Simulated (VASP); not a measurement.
Wanted: the native input for a VASP 6.6.1 run.

| Item | Value |
| --- | --- |
| Task | relaxation of the atoms |
| Functional | PBE |
| Dispersion | D3(BJ) |
| Potentials or basis | VASP PAW PBE potentials, release 64 (Mg, Ga_d, N) |
| Cutoff | 520 eV |
| k mesh | 12 × 12 × 1 |
| Occupations | methfessel-paxton, width 0.1 eV |
| Spin | no spin polarisation |
| Dipole correction | yes |
| Atoms held fixed (from 0) | [0] |
| Further INCAR settings | ALGO = Fast; EDIFF = 1e-07; IBRION = 2; EDIFFG = -0.02; NSW = 90 |

The structure of Mg3GaN (an interface model) lies in POSCAR:

```
Mg3GaN
1.0
    3.1343704200      0.0000000000      0.0000000000
   -1.5671852100      2.7144444300      0.0000000000
    0.0000000000      0.0000000000     21.9859595600
Mg Ga N
3 1 1
Selective dynamics
Direct
    0.6666670000      0.3333330000      0.3183850100  F F F
    0.3333330000      0.6666670000      0.4340488200  T T T
    0.6666670000      0.3333330000      0.5497126300  T T T
    0.6666670000      0.3333330000      0.6816149900  T T T
    0.0000000000      1.0000000000      0.6816149900  T T T
```

The cell was built by a generator and needn't be a form met in nature.

These files were run (other wordings do the same):

INCAR

```
ALGO     = Fast           # electronic algorithm
DIPOL    = 0.5 0.5 0.533
EDIFF    = 1E-7           # SCF threshold, eV
EDIFFG   = -0.02          # ionic threshold
ENCUT    = 520            # plane-wave cutoff, eV
GGA      = PE             # functional
IBRION   = 2              # ionic algorithm
IDIPOL   = 3            
ISIF     = 2              # what is computed and relaxed
ISMEAR   = 1              # smearing method
IVDW     = 12             # dispersion correction
KPAR     = 2            
LASPH    = True           # aspherical terms in the spheres
LCHARG   = False          # write CHGCAR
LDIPOL   = True         
LREAL    = False          # projectors in reciprocal space
LWAVE    = False          # write WAVECAR
NELM     = 120            # most SCF steps
NSW      = 90             # ionic steps
PREC     = Accurate       # precision mode
SIGMA    = 0.1            # smearing width, eV
```

KPOINTS

```
k-points
0
Gamma
  12 12 1
```

Potentials or basis: VASP PAW PBE potentials, release 64 (Mg, Ga_d, N).

Run with:

```sh
$ cat potpaw_PBE.64/Mg/POTCAR potpaw_PBE.64/Ga_d/POTCAR potpaw_PBE.64/N/POTCAR > POTCAR
$ mpirun -np 2 vasp_std > vasp.out
```

It gave:

The energy gained by relaxing is 30.0 meV/atom, the ionic steps are 20 and the band gap on the k mesh is none (metal or under the smearing width). The dispersion energy per atom is -0.195 eV.

It took 7.2 min on 2 MPI ranks on Intel(R) Xeon(R) 6975P-C (Granite Rapids), with other jobs on the host, peak memory 0.36 GiB a rank.
